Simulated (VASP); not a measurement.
```xyz
4
Lattice="4.1059 0.0000 0.0000 0.0000 4.0607 0.0000 0.0000 0.0000 4.1996" Properties=species:S:1:pos:R:3 pbc="T T T"
Sc     0.0000     0.0000     0.0000
Al     0.0000     2.0304     2.0998
Al     2.0529     0.0000     2.0998
Al     2.0777     2.0304     0.0000
```

The base run (VASP): PBE GGA, plane waves, VASP's PBE PAW potentials (set 64). Settings: 400 eV cut-off, 7×7×7 Γ-centred mesh, first-order Methfessel-Paxton smearing of 0.10 eV, potentials Sc_sv Al.

The base run took about 20 core-seconds. Times come from single runs on busy shared machines, so they are rough: good to a factor of about 2.

Pressures at a finite cut-off, here 400 eV, hold a Pulay part, which wasn't tested here.

| setting | cost over the base run | electronic steps | pressure (GPa) |
|---|---|---|---|
| GGA = RP | within a factor of 2 | 13 | 0.91 |
| GGA = PS | within a factor of 2 | 13 | -3.07 |
| IVDW = 11 | within a factor of 2 | 13 | -3.44 |
| base run | reference | 13 | -1.02 |
| GGA = AM | within a factor of 2 | 13 | -3.27 |
| AGGAC = 0.0, GGA = BO, LUSE_VDW = .TRUE., PARAM1 = 0.1833333333, PARAM2 = 0.22 | within a factor of 2 | 13 | -1.22 |
| GGA removed, LMIXTAU = .TRUE., METAGGA = R2SCAN | about 5 times | 18 | -2.38 |

Left out are runs that failed, have no time on record or changed the cell.

The compound is Al3Sc in the L1_2 structure. The cell was not relaxed at this level, it is distorted from the ideal structure.
